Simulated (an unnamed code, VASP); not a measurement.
## One calculation of HfB4C, two programs

```
CELL_PARAMETERS angstrom
3.28392 0.00000 0.00000
-1.64196 2.84396 0.00000
0.00000 0.00000 6.58095
ATOMIC_POSITIONS crystal
Hf 0.00000 0.00000 0.00000
B 0.00000 0.00000 0.26920
B 0.00000 0.00000 0.73080
B 0.33333 0.66667 0.50000
B 0.66667 0.33333 0.50000
C 0.00000 0.00000 0.50000
```

Alike in both runs: task relaxation of cell and atoms; functional PBE; k mesh 6 × 6 × 4; occupations gaussian, width 0.1 eV; no spin polarisation.

|  | VASP | unnamed code |
| --- | --- | --- |
| version | VASP 6.6.1 | unnamed code |
| potentials or method | VASP PAW PBE potentials, release 64 (Hf_pv, B, C) | scalar-relativistic, plane waves, PAW |
| plane-wave cutoff (eV) | 600 | 420 |
| valence electrons in the cell | 26 | 42 |

```tsv
	VASP	unnamed code	unnamed code less VASP
gap on the k mesh at the Fermi level, each at its own relaxed structure (eV)	none	none	-
relaxed volume (Å³/atom)	12.06	12.06	+0.003
relaxed cell length with the largest relative difference (Å)	3.270	3.270	+0.0008
energy change over the relaxation (meV/atom)	-879	-854	+25.1
```

A gap of «none» marks a metal or a gap that the smearing closes. The two sets of potentials don't hold the same shells in valence.

Caveats: the k mesh is coarse (spacing up to 0.37 Å⁻¹), so the values aren't converged; the volume moved by over 15 % (VASP). Spin-orbit coupling is left out, which matters for the levels of Hf.

Run times:

|  | VASP | unnamed code |
| --- | --- | --- |
| wall time | not given | 29 s |
| run on | 1 core | 1 thread |
| processor | Intel Xeon Platinum 8488C (Sapphire Rapids) | Intel Xeon at 2.7 GHz |
| launch command | `mpirun -np 1 vasp_std > vasp.out` | `dft run input.yaml --threads 1 --pin off --max-ram 2560MiB --backend cpu --events-out ev --progress --plain --runs-dir out` |

Each time is that of a single run on a shared host, so it is rough. The unnamed code's time covers its whole relaxation, of 9 steps. The unnamed code was a development build.
